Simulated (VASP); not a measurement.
All values below come from PBEsol GGA, VASP's PBE PAW potentials (set 64) (plane waves; VASP).

A VASP calculation is set up with these files.

File POSCAR:
```
CdI2
1
    2.1107182098    -3.6558714641     0.0000000000
    2.1107182098     3.6558714641     0.0000000000
    0.0000000000     0.0000000000     6.8535894882
Cd I
1 2
Direct
  0.0000000000   0.0000000000  -0.0000000000
  0.3333330000   0.6666670000   0.2487043752
  0.6666670000   0.3333330000   0.7512956248
```

File KPOINTS:
```
K-points
0
Gamma
  6 6 4
0 0 0
```

### INCAR
```
SYSTEM = CdI2
PREC = Accurate
ENCUT = 400
EDIFF = 1E-8
NELM = 100
ALGO = Normal
LREAL = .FALSE.
LASPH = .TRUE.
ISMEAR = 0
SIGMA = 0.01
GGA = PS
LMAXMIX = 4
LWAVE = .FALSE.
LCHARG = .FALSE.
LEPSILON = .TRUE.
```

POTCAR, in this order: Cd I (PBE.64 set). Program: vasp_std.

The run wrote:

### OUTCAR
```


 HEAD OF MICROSCOPIC STATIC DIELECTRIC TENSOR (INDEPENDENT PARTICLE, excluding Hartree and local field effects)
 ------------------------------------------------------
           6.344123     0.000000     0.000000
           0.000000     6.344124     0.000000
           0.000000     0.000000     6.034204
 ------------------------------------------------------

 MACROSCOPIC STATIC DIELECTRIC TENSOR (including local field effects in DFT)
 ------------------------------------------------------
           5.896741    -0.000000     0.000000
          -0.000000     5.896742    -0.000000
           0.000000    -0.000000     4.852519
 ------------------------------------------------------

 PIEZOELECTRIC TENSOR (including local field effects)  for field in x, y, z        (e  Angst)
          XX          YY          ZZ          XY          YZ          ZX
  --------------------------------------------------------------------------------
  x     0.00000     0.00000     0.00000     0.00000     0.00000     0.00000
  y     0.00000     0.00000     0.00000     0.00000     0.00000     0.00000
  z     0.00000     0.00000     0.00000     0.00000     0.00000     0.00000

 PIEZOELECTRIC TENSOR (including local field effects)  for field in x, y, z        (C/m^2)
          XX          YY          ZZ          XY          YZ          ZX
  --------------------------------------------------------------------------------
  x     0.00000     0.00000     0.00000     0.00000     0.00000     0.00000
  y     0.00000     0.00000     0.00000     0.00000     0.00000     0.00000
  z     0.00000     0.00000     0.00000     0.00000     0.00000     0.00000

 BORN EFFECTIVE CHARGES (including local field effects) (in |e|, cummulative output)
 ---------------------------------------------------------------------------------
 ion    1
    1     2.98462     0.00000     0.00000
    2     0.00000     2.98462    -0.00000
    3     0.00000     0.00000     1.68736
 ion    2
    1    -1.49231     0.00000     0.00000
    2     0.00000    -1.49231     0.00000
    3    -0.00000     0.00000    -0.84368
 ion    3
    1    -1.49231     0.00000     0.00000
    2     0.00000    -1.49231     0.00000
    3    -0.00000     0.00000    -0.84368
```
(Selected blocks of OUTCAR.)

OUTCAR:
```
 val. band max:        2.0206981294   @ k =   0.0000   0.0000   0.5000

 cond. band min:       4.3382100938   @ k =   0.5000   0.0000   0.5000


 Fermi energy:         2.0968818484

 k-point     1 :       0.0000    0.0000    0.0000
  band No.  band energies     occupation
      1     -10.2096      2.00000
      2      -9.4721      2.00000
      3      -5.5615      2.00000
      4      -5.5615      2.00000
      5      -5.4413      2.00000
      6      -5.3473      2.00000
      7      -5.3473      2.00000
      8      -1.8367      2.00000
      9       1.7062      2.00000
     10       1.7062      2.00000
     11       1.8649      2.00000
     12       1.8737      2.00000
     13       1.8737      2.00000
     14       4.4362      0.00000
     15       6.3423      0.00000
     16       8.2847      0.00000
     17       8.2847      0.00000

 k-point     2 :       0.1667    0.0000    0.0000
  band No.  band energies     occupation
      1     -10.0701      2.00000
      2      -9.4518      2.00000
      3      -5.5412      2.00000
      4      -5.4969      2.00000
      5      -5.4093      2.00000
      6      -5.3534      2.00000
      7      -5.3420      2.00000
      8      -1.7116      2.00000
      9       0.4948      2.00000
     10       1.1282      2.00000
     11       1.2371      2.00000
     12       1.8966      2.00000
     13       1.9983      2.00000
     14       5.2925      0.00000
     15       7.0168      0.00000
     16       7.7685      0.00000
     17       8.6014      0.00000

 k-point     3 :       0.3333    0.0000    0.0000
  band No.  band energies     occupation
      1      -9.7466      2.00000
      2      -9.4253      2.00000
      3      -5.5208      2.00000
      4      -5.4401      2.00000
      5      -5.3540      2.00000
      6      -5.3079      2.00000
      7      -5.2716      2.00000
      8      -1.6703      2.00000
      9      -0.5901      2.00000
     10       0.0610      2.00000
     11       0.6755      2.00000
...
```

The dielectric response may not be converged in the k-mesh; for small gaps it tends to come out too large. Tensors are in the Cartesian frame of the cell as typed. Without a dispersion term in the relaxation, distances and binding between the weakly bound layers, chains or molecules are unreliable, and so is what depends on them. Unless said otherwise, spin-orbit coupling is left out, though it shifts the bands of the heavy elements here.

The compound is CdI2 in the 1T layered structure. It was relaxed first.
